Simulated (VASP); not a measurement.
A run of VASP 6.6.1 is set up as follows.

Contents of INCAR:

```
ALGO     = Normal         # electronic algorithm
EDIFF    = 1E-6           # SCF threshold, eV
ENCUT    = 500            # plane-wave cutoff, eV
GGA      = PS             # functional
GGA_COMPAT= F            
ISIF     = 2              # what is computed and relaxed
ISMEAR   = -1             # smearing method
LASPH    = T              # aspherical terms in the spheres
LCHARG   = T              # write CHGCAR
LELF     = T              # ELF
LREAL    = F              # projectors in reciprocal space
LVHAR    = T            
LWAVE    = F              # write WAVECAR
NBANDS   = 28             # bands
NELM     = 120            # most SCF steps
PREC     = Accurate       # precision mode
SIGMA    = 0.1            # smearing width, eV
```

KPOINTS

```
k-points
0
Gamma
  5 5 5
```

File POSCAR:

```
Sr3Ca
1.0
    0.0000000000      4.5920963413      4.5920963413
    4.5920963413      0.0000000000      4.5920963413
    4.5920963413      4.5920963413      0.0000000000
Ca Sr
1 3
Direct
    0.0000000000      0.0000000000      0.0000000000
    0.5000000000      0.5000000000      0.5000000000
    0.2500000000      0.2500000000      0.2500000000
    0.7500000000      0.7500000000      0.7500000000
```

Potentials or basis: VASP PAW PBE potentials, release 64 (Ca_sv, Sr_sv).

The run is started by

```bash
$ cat potpaw_PBE.64/Ca_sv/POTCAR potpaw_PBE.64/Sr_sv/POTCAR > POTCAR
$ mpirun -np 1 vasp_std > vasp.out
```

Task: Predict the pressure.

Result: 0.0 GPa.

Task: Estimate the band gap on the k mesh.

Result: Zero (bands 20 and 21 overlap by 0.25 eV).

Caveat: the PAW data sets were made with another functional, which shifts forces and pressure a little.

Time and hardware: the PBEsol single point behind this (4 atoms in its input) took 55 s of wall time on one MPI rank of Intel Xeon Platinum 8488C (Sapphire Rapids). The host was shared, so the time is rough.
